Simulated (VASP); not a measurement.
Method: PBE GGA, VASP's PBE PAW potentials (set 64) (plane waves; VASP).

The input files of a VASP run:

### KPOINTS
```
Automatic
0
gamma
13 13 13
```

### POSCAR
```
TaC
1
    0.0000000000     2.2300000000     2.2300000000
    2.2300000000     0.0000000000     2.2300000000
    2.2300000000     2.2300000000     0.0000000000
Ta C
1 1
Direct
  0.0000000000   0.0000000000   0.0000000000
  0.5000000000   0.5000000000   0.5000000000
```

### INCAR
```
# general
SYSTEM  = TaC
PREC    = Accurate
ENCUT   = 550
LREAL   = .FALSE.
LASPH   = .TRUE.

# electronic loop
EDIFF   = 1E-6
NELM    = 100
ALGO    = Normal
LMAXMIX = 6

# smearing
ISMEAR  = 1
SIGMA   = 0.1

# functional
GGA     = PE

# ions
ISIF    = 2

# output
LWAVE   = .FALSE.
LCHARG  = .FALSE.
```

POTCAR, in this order: Ta_pv C (PBE.64 set). Program: vasp_std.

Unless said otherwise, spin-orbit coupling is left out, though it shifts the bands of the heavy elements here.

### Question
Estimate the energy per atom (σ→0), pressure, band gap (on the k-mesh).

### Answer

```yaml
energy per atom (σ→0): -11.102 eV/atom
band gap (on the k-mesh): none (metal, semimetal or under 0.01 eV)
pressure: 4.10 GPa
```

OSZICAR:
```
...
DAV:   7    -0.222296321234E+02    0.54384E-01   -0.32811E-01  2052   0.524E+00    0.586E+00
DAV:   8    -0.222055106403E+02    0.24121E-01   -0.69667E-02  2020   0.252E+00    0.403E-01
DAV:   9    -0.222041500604E+02    0.13606E-02   -0.12111E-02  2108   0.717E-01    0.195E-01
DAV:  10    -0.222038822715E+02    0.26779E-03   -0.18023E-03  2078   0.395E-01    0.294E-02
DAV:  11    -0.222038735103E+02    0.87612E-05   -0.52754E-05  2170   0.829E-02    0.184E-02
DAV:  12    -0.222038707005E+02    0.28098E-05   -0.92187E-06  2129   0.312E-02    0.847E-03
DAV:  13    -0.222038703756E+02    0.32488E-06   -0.33199E-07  1014   0.732E-03
   1 F= -.22203870E+02 E0= -.22203712E+02  d E =-.473768E-03
```

The compound is TaC in the rock salt structure. The cell was not relaxed at this level. The run is one of a series of settings (ENCUT = 550 against the base run), some of them coarse on purpose. The electron count is odd and the run is not spin-polarised, which forces a metal.
